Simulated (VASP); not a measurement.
HfTaN3:

```
CELL_PARAMETERS angstrom
2.72000 1.57039 5.00000
-2.72000 1.57039 5.00000
0.00000 -3.14079 5.00000
ATOMIC_POSITIONS crystal
Hf 0.64500 0.64500 0.64500
Hf 0.35500 0.35500 0.35500
Ta 0.85500 0.85500 0.85500
Ta 0.14500 0.14500 0.14500
N 0.95100 0.56200 0.22200
N 0.22200 0.95100 0.56200
N 0.56200 0.22200 0.95100
N 0.04900 0.43800 0.77800
N 0.77800 0.04900 0.43800
N 0.43800 0.77800 0.04900
```

The cell was built by a generator and needn't be a form met in nature.

| Property | Result |
| --- | --- |
| Program | VASP 6.6.1 |
| Task | relaxation of cell and atoms |
| Functional | PBE |
| Potentials or basis | VASP PAW PBE potentials, release 64 (Hf_pv, Ta_pv, N) |
| Cutoff | 520 eV |
| k mesh | 3 × 3 × 3 |
| Occupations | gaussian, width 0.15 eV |
| Spin | no spin polarisation |

At the start: pressure -8.6 GPa; volume 12.81 Å³/atom.

**Question.** How do energy, volume and symmetry change on relaxing?

**Answer.** Over 7 steps the energy falls by 54.0 meV/atom and the volume is 12.21 Å³/atom (-4.7 %); space group R-3 (No. 148, to 0.05 Å).

The path:
```csv
step,energy change (eV),largest force (eV/Å),pressure (GPa),volume (Å³)
1,0.0000,1.6732,-8.63,128.14
2,-0.2073,0.4555,15.08,115.76
3,-0.4593,0.6086,3.75,120.76
4,-0.4681,0.6934,-3.95,123.66
5,-0.5201,0.4021,-0.33,122.25
6,-0.5362,0.1444,-0.21,122.16
7,-0.5398,0.0614,-0.14,122.10
```

Final structure:
```xyz
10
Lattice="2.6926 1.5546 4.8617 -2.6926 1.5546 4.8617 0.0000 -3.1091 4.8617" Properties=species:S:1:pos:R:3 pbc="T T T"
Hf    0.0000    0.0000    9.3810
Hf    0.0000    0.0000    5.2041
Ta    0.0000    0.0000   12.5076
Ta    0.0000    0.0000    2.0774
N     1.0549    1.6332    8.4938
N    -1.9418    0.0970    8.4938
N     0.8869   -1.7302    8.4938
N    -1.0549   -1.6332    6.0913
N     1.9418   -0.0970    6.0913
N    -0.8869    1.7302    6.0913
```

Caveat: the k mesh is coarse (spacing up to 0.47 Å⁻¹), so the values aren't converged.

The PBE cell relaxation behind this (10 atoms in its input) needed 58 s (wall time) on 2 MPI ranks of Intel Xeon 6975P-C (Granite Rapids). Command: `mpirun -np 2 vasp_std > vasp.out`. The host was shared, so the time is rough.
